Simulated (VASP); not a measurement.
# Pa (Fm-3m) in VASP: a series of runs

Pa is run at these levels: PBEsol, RPBE+D3(BJ); tasks: single point.

Everything below comes from runs of VASP 6.6.1. Logs are shortened: lines on timing, memory, paths and dates and some standing lists are left out, and cuts for length are marked.

### 1 The cell of the first run

The structure is cubic, space group Fm-3m (No. 225). Conventional cell: a = 4.748 Å, b = 4.748 Å, c = 4.748 Å, α = 90.00°, β = 90.00°, γ = 90.00°. Within 4.4 Å of Pa (site symmetry m-3m) lie 12 Pa at 3.36 Å.

This isn't the form of Pa at room conditions, which is tetragonal.

### 2 Single point, PBEsol

File INCAR:

```
SYSTEM = Pa
PREC     = Accurate       ! precision mode
ENCUT    = 500            ! plane-wave cutoff, eV
EDIFF    = 1E-6           ! SCF threshold, eV
ISMEAR   = 0              ! smearing method
SIGMA    = 0.0206         ! smearing width, eV
LREAL    = .False.        ! projectors in reciprocal space
LASPH    = .True.         ! aspherical terms in the spheres
NELM     = 200            ! most SCF steps
ALGO     = Normal         ! electronic algorithm
ISIF     = 2              ! what is computed and relaxed
LWAVE    = .False.        ! write WAVECAR
LCHARG   = .False.        ! write CHGCAR
GGA      = PS             ! functional
NBANDS   = 12             ! bands
GGA_COMPAT= .False.      
LMAXMIX  = 6              ! l up to which the mixer works
```

File KPOINTS:

```
Automatic mesh
0
Gamma
  7 7 7
  0 0 0
```

File POSCAR:

```
Pa
1.0
    0.0000000000      2.3742440000      2.3742440000
    2.3742440000      0.0000000000      2.3742440000
    2.3742440000      2.3742440000      0.0000000000
Pa
1
Direct
    0.0000000000      0.0000000000      0.0000000000
```

Potentials or basis: VASP PAW PBE potentials, release 64 (Pa).

Command:

```bash
$ cat potpaw_PBE.64/Pa/POTCAR > POTCAR
$ mpirun -np 1 vasp_std > vasp.out
```

OUTCAR:

```text
SYSTEM = Pa
   PREC = Accurate
   ENCUT = 500
   EDIFF = 1E-6
   ISMEAR = 0
   LREAL = .False.
   LASPH = .True.
   NELM = 200
   ISIF = 2
   GGA = PS

 ion  position               nearest neighbor table
   1  0.000  0.000  0.000-

  LATTYP: Found a face centered cubic cell.
 ALAT       =     4.7484880000

  Lattice vectors:

 A1 = (   0.0000000000,   2.3742440000,   2.3742440000)
 A2 = (   2.3742440000,   0.0000000000,   2.3742440000)
 A3 = (   2.3742440000,   2.3742440000,   0.0000000000)

Analysis of symmetry for initial positions (statically):
=====================================================================
 Subroutine PRICEL returns:
 Original cell was already a primitive cell.

 Routine SETGRP: Setting up the symmetry group for a
 face centered cubic supercell.

 Subroutine GETGRP returns: Found 48 space group operations
 (whereof 48 operations were pure point group operations)
 out of a pool of 48 trial point group operations.

The static configuration has the point symmetry O_h .

Analysis of symmetry for dynamics (positions and initial velocities):
=====================================================================
 Subroutine PRICEL returns:
 Original cell was already a primitive cell.

 Routine SETGRP: Setting up the symmetry group for a
 face centered cubic supercell.

 Subroutine GETGRP returns: Found 48 space group operations
 (whereof 48 operations were pure point group operations)
 out of a pool of 48 trial point group operations.

The dynamic configuration has the point symmetry O_h .

 Subroutine INISYM returns: Found 48 space group operations
 (whereof 48 operations are pure point group operations),
 and found     1 'primitive' translations

----------------------------------------------------------------------------------------

                                     Primitive cell

  volume of cell :      26.7674

  direct lattice vectors                    reciprocal lattice vectors
     0.000000000  2.374244000  2.374244000    -0.210593351  0.210593351  0.210593351
     2.374244000  0.000000000  2.374244000     0.210593351 -0.210593351  0.210593351
     2.374244000  2.374244000  0.000000000     0.210593351  0.210593351 -0.210593351

  length of vectors
     3.357688065  3.357688065  3.357688065     0.364758384  0.364758384  0.364758384

  position of ions in fractional coordinates (direct lattice)
     0.000000000  0.000000000  0.000000000

  ion indices of the primitive-cell ions
   primitive index   ion index
                 1           1

----------------------------------------------------------------------------------------

 KPOINTS: Automatic mesh

Automatic generation of k-mesh.
 Grid dimensions read from file:
 generate k-points for:    7    7    7

 Generating k-lattice:

  Cartesian coordinates                     Fractional coordinates (reciprocal lattice)
    -0.030084764  0.030084764  0.030084764     0.142857143  0.000000000  0.000000000
     0.030084764 -0.030084764  0.030084764     0.000000000  0.142857143  0.000000000
     0.030084764  0.030084764 -0.030084764     0.000000000  0.000000000  0.142857143

  Length of vectors
     0.052108341  0.052108341  0.052108341

  Shift w.r.t. Gamma in fractional coordinates (k-lattice)
     0.000000000  0.000000000  0.000000000

 Subroutine IBZKPT returns following result:
 ===========================================

 Found     20 irreducible k-points:

 Following reciprocal coordinates:
            Coordinates               Weight
  0.000000  0.000000  0.000000      1.000000
  0.142857  0.000000  0.000000      8.000000
  0.285714  0.000000  0.000000      8.000000
  0.428571  0.000000  0.000000      8.000000
  0.142857  0.142857  0.000000      6.000000
  0.285714  0.142857  0.000000     24.000000
[... 12 lines left out ...]
 -0.428571  0.428571  0.142857     24.000000
 -0.285714  0.428571  0.142857     24.000000
   k-points           NKPTS =     20   k-points in BZ     NKDIM =     20   number of bands    NBANDS=     12
   number of dos      NEDOS =    301   number of ions     NIONS =      1
   total plane-waves  NPLWV =  13824
   dimension x,y,z NGX =    24 NGY =   24 NGZ =   24
   dimension x,y,z NGXF=    48 NGYF=   48 NGZF=   48
   ions per type =               1
   NGX,Y,Z   is equivalent  to a cutoff of  11.88, 11.88, 11.88 a.u.
   NGXF,Y,Z  is equivalent  to a cutoff of  23.77, 23.77, 23.77 a.u.
 SYSTEM =  Pa
   PREC   = accura    normal or accurate (medium, high low for compatibility)
   ISTART =      0    job   : 0-new  1-cont  2-samecut
   ICHARG =      2    charge: 1-file 2-atom 10-const
   ISPIN  =      1    spin polarized calculation?
   LNONCOLLINEAR =      F non collinear calculations
   LSORBIT =      F    spin-orbit coupling
   LASPH  =      T    aspherical Exc in radial PAW
   ENCUT  =  500.0 eV  36.75 Ry    6.06 a.u.   6.12  6.12  6.12*2*pi/ulx,y,z
   NELM   =    200;   NELMIN=  2; NELMDL= -5     # of ELM steps
   EDIFF  = 0.1E-05   stopping-criterion for ELM
   LREAL  =      F    real-space projection
   EDIFFG = 0.1E-04   stopping-criterion for IOM
   NSW    =      0    number of steps for IOM
   IBRION =     -1    ionic relax: 0-MD 1-quasi-New 2-CG
   NFREE  =      0    steps in history (QN), initial steepest desc. (CG)
   ISIF   =      2    stress and relaxation
   ISYM   =      2    0-nonsym 1-usesym 2-fastsym
   POTIM  = 0.5000    time-step for ionic-motion
   TEBEG  =    0.0;   TEEND  =   0.0 temperature during run
   PSTRESS=    0.0 pullay stress
   NELECT =      13.0000    total number of electrons
   NUPDOWN=      -1.0000    fix difference up-down
   EMIN   =  10.00;   EMAX   =-10.00  energy-range for DOS
   EFERMI =   0.00;   METHOD = LEGACY
   ISMEAR =     0;   SIGMA  =   0.02  broadening in eV -4-tet -1-fermi 0-gaus
   EFERMI_NEDOS =   21; number of points for ismear=-14 and -15
   IALGO  =     38    algorithm
   IMIX   =      4    mixing-type and parameters
     AMIX     =   0.40;   BMIX     =  1.00
     AMIX_MAG =   1.60;   BMIX_MAG =  1.00
  volume/ion in A,a.u.               =      26.77       180.64
  Fermi-wavevector in a.u.,A,eV,Ry     =   1.286828  2.431753 22.530255  1.655927
  Thomas-Fermi vector in A             =   2.418879
   LORBIT       =      0    0 simple, 1 ext, 2 COOP (PROOUT), +10 PAW based schemes
   GGA     = PS    functional components
   LHFCALC =     F    Hartree Fock is set to
   AEXX    =    0.0000 exact exchange contribution
   IVDW    =     0    specifies the selected vdW correction
   LEPSILON=     F    determine dielectric tensor
   LRPA    =     F    only Hartree local field effects (RPA)
 non-spin polarized calculation
 Gauss-broadening in eV      SIGMA  =   0.02
  energy-cutoff  :      500.00
  volume of cell :       26.77
 maximum number of plane-waves:       688
   NGX = 13   NGY = 13   NGZ = 13

 number of electron      12.9999999 magnetization

 Free energy of the ion-electron system (eV)
  ---------------------------------------------------
  ext. energy  EPLUGINS =         0.00000000
  ---------------------------------------------------
  free energy    TOTEN  =       -10.06104591 eV

  energy without entropy =      -10.05931412  energy(sigma->0) =      -10.06018002

 E-fermi :  11.9489     XC(G=0): -11.9060

 val. band max:       11.9379326443   @ k =  -0.2857   0.1429   0.0000
 cond. band min:      11.9562039282   @ k =   0.4286   0.1429   0.0000
 fundamental gap:      0.0182712840
 Fermi energy:        11.9488579334

 k-point     1 :       0.0000    0.0000    0.0000
  band No.  band energies     occupation
      1     -30.2302      2.00000
      2      -5.0166      2.00000
      3      -5.0166      2.00000
      4      -5.0166      2.00000
      5       6.8983      2.00000
      6      11.2319      2.00000
      7      12.4599      0.00000
      8      12.4599      0.00000
      9      12.4599      0.00000
     10      13.1921      0.00000
     11      13.1921      0.00000
     12      13.1921      0.00000

 k-point     2 :       0.1429    0.0000    0.0000
  band No.  band energies     occupation
      1     -30.1662      2.00000
      2      -5.7739      2.00000
      3      -5.1005      2.00000
      4      -5.1005      2.00000
      5       7.8985      2.00000
      6      10.9220      2.00000
      7      12.2616      0.00000
      8      12.4919      0.00000
      9      12.4919      0.00000
     10      12.9389      0.00000
     11      12.9389      0.00000
     12      13.7816      0.00000

 k-point     3 :       0.2857    0.0000    0.0000
  band No.  band energies     occupation
      1     -30.0189      2.00000
      2      -7.1743      2.00000
      3      -5.2832      2.00000
      4      -5.2832      2.00000
      5       8.7655      2.00000
      6      11.6603      2.00000
      7      12.0769      0.00000
      8      12.5923      0.00000
      9      12.5923      0.00000
     10      12.7158      0.00000
     11      12.7158      0.00000
     12      14.2904      0.00000
[... 226 lines left out ...]
 k-point    19 :      -0.4286    0.4286    0.1429
  band No.  band energies     occupation
      1     -29.7811      2.00000
      2      -7.6946      2.00000
      3      -6.5555      2.00000
      4      -6.1775      2.00000
      5       9.2872      2.00000
      6      10.0677      2.00000
      7      12.2061      0.00000
      8      12.6429      0.00000
      9      13.0201      0.00000
     10      13.1780      0.00000
     11      13.6779      0.00000
     12      13.7343      0.00000

 k-point    20 :      -0.2857    0.4286    0.1429
  band No.  band energies     occupation
      1     -29.7704      2.00000
      2      -7.3317      2.00000
      3      -7.1596      2.00000
      4      -6.1250      2.00000
      5       9.7983      2.00000
      6      11.4795      2.00000
      7      11.9211      1.94334
      8      12.0311      0.00000
      9      12.9772      0.00000
     10      13.1132      0.00000
     11      13.7967      0.00000
     12      13.8804      0.00000

------------------------ aborting loop because EDIFF is reached ----------------------------------------

  FORCE on cell =-STRESS in cart. coord.  units (eV):
  Direction    XX          YY          ZZ          XY          YZ          ZX
  --------------------------------------------------------------------------------------
  -------------------------------------------------------------------------------------
  Total       -1.5289644     -1.5289644     -1.5289644      0.0000000     -0.0000000      0.0000000
  in kB      -91.5170274    -91.5170274    -91.5170274      0.0000000     -0.0000000      0.0000000
  external PRESSURE =     -91.5170274 kB  Pullay stress =       0.0000000 kB

 VOLUME and BASIS-vectors are now :
 -----------------------------------------------------------------------------
  energy-cutoff  :      500.00
  volume of cell :       26.77
      direct lattice vectors                 reciprocal lattice vectors
     0.000000000  2.374244000  2.374244000    -0.210593351  0.210593351  0.210593351
     2.374244000  0.000000000  2.374244000     0.210593351 -0.210593351  0.210593351
     2.374244000  2.374244000  0.000000000     0.210593351  0.210593351 -0.210593351

 POSITION                                       TOTAL-FORCE (eV/Angst)
 -----------------------------------------------------------------------------------
      0.00000      0.00000      0.00000         0.000000      0.000000      0.000000
 -----------------------------------------------------------------------------------
    total drift:                               -0.000000      0.000000     -0.000000

  FREE ENERGIE OF THE ION-ELECTRON SYSTEM (eV)
  ---------------------------------------------------
  free  energy   TOTEN  =       -10.0610459107 eV

  energy  without entropy=      -10.0593141212  energy(sigma->0) =      -10.06018002
```

It took 8.2 s on 1 thread of AMD EPYC 7R43 (Zen 3), shared host; peak memory 0.11 GiB.

Results:

```
Free energy            : -10.0610 eV
Pressure               : -9.2 GPa
Band gap on the k mesh : zero (an odd number of electrons rules out a gap without spin polarisation)
```

Levels at points of the mesh, in eV from the Fermi level:
```tsv
k point	band 3	band 4	band 5	band 6	band 7	band 8	band 9	band 10
(0.00, 0.00, 0.00)	-16.97	-16.97	-5.05	-0.72	0.51	0.51	0.51	1.24
```

Caveat: the cell stands under tension; the PAW data sets were made with another functional, which shifts forces and pressure a little; spin-orbit coupling is left out, which moves the levels of the heavy elements.

### 3 Single point, PBEsol

File INCAR:

```
PREC = Accurate ; ENCUT = 500
EDIFF = 1E-6 ; ISMEAR = 0
SIGMA = 0.0206 ; LREAL = F
LASPH = T ; NELM = 200
ALGO = Normal ; ISIF = 2
LWAVE = F ; LCHARG = F
GGA = PS ; NBANDS = 12
GGA_COMPAT = F ; LMAXMIX = 6
```

File KPOINTS:

```
Automatic mesh
0
Gamma
  7 7 7
```

POSCAR is that of step 2.

Potentials or basis: VASP PAW PBE potentials, release 64 (Pa).

Command:

```bash
$ cat potpaw_PBE.64/Pa/POTCAR > POTCAR
$ mpirun -np 1 vasp_std > vasp.out
```

Wall time 7.5 s (1 thread of AMD EPYC 7R43 (Zen 3), shared host); peak memory 0.12 GiB.

Results (log left out):

- Free energy: -10.0610 eV
- Pressure: -9.2 GPa
- Band gap on the k mesh: zero (an odd number of electrons rules out a gap without spin polarisation)

Levels at points of the mesh, in eV from the Fermi level:
```tsv
k point	band 4	band 5	band 6	band 7	band 8	band 9
(0.00, 0.00, 0.00)	-16.97	-5.05	-0.72	0.51	0.51	0.51
```

Caveat: the cell stands under tension; the PAW data sets were made with another functional, which shifts forces and pressure a little; spin-orbit coupling is left out, which moves the levels of the heavy elements.

[end of part 1 of 2]
